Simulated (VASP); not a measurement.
Here is the system:

```
Te
1.0
    2.30545    -3.99315     0.00000
    2.30545     3.99315     0.00000
    0.00000     0.00000     5.91438
Te
3
Direct
  0.00000   0.25445   0.66667
  0.74555   0.74555   0.00000
  0.25445   0.00000   0.33333
```

These are r2SCAN meta-GGA, VASP's PBE PAW potentials (set 64) (plane waves; VASP) values and carry that method's errors. Numerical set-up: 500 eV cut-off, 6×6×4 Γ-centred mesh, Gaussian smearing of 0.050 eV, potentials Te.

Energy and stress use the plane-wave basis of the starting cell.

Q: The ions, cell shape and volume at an external pressure of 5.0 GPa are relaxed. Predict the relaxed structure.

A: 
```
Te
1.0
    2.10884    -3.65261     0.00000
    2.10884     3.65261     0.00000
    0.00000     0.00000     5.95504
Te
3
Direct
  0.00000   0.28361   0.66667
  0.71639   0.71639   0.00000
  0.28361   0.00000   0.33333
```
Space group P3_121 (152), at a tolerance of 0.03 Å.

Q: How do energy and volume change from the first to the last step?

A: The energy (σ→0) changes by +66.1 meV/atom and the volume by -15.8 %, in 7 ionic steps.

```tsv
step	E(σ→0) (eV)	max force (eV/Å)	pressure (GPa)	volume (Å³)
1	-76.2443	0.006	0.01	108.90
2	-75.7455	1.401	11.09	92.02
3	-76.1120	0.677	4.94	99.54
4	-76.1100	0.516	5.05	97.15
5	-75.9803	0.160	6.75	90.04
6	-76.1058	0.222	1.89	95.13
7	-76.0460	0.009	4.93	91.74
```

The compound is Te in the trig structure. This run relaxes it under an external pressure of 5 GPa. Symmetry was kept, so distortions that lower it aren't found.
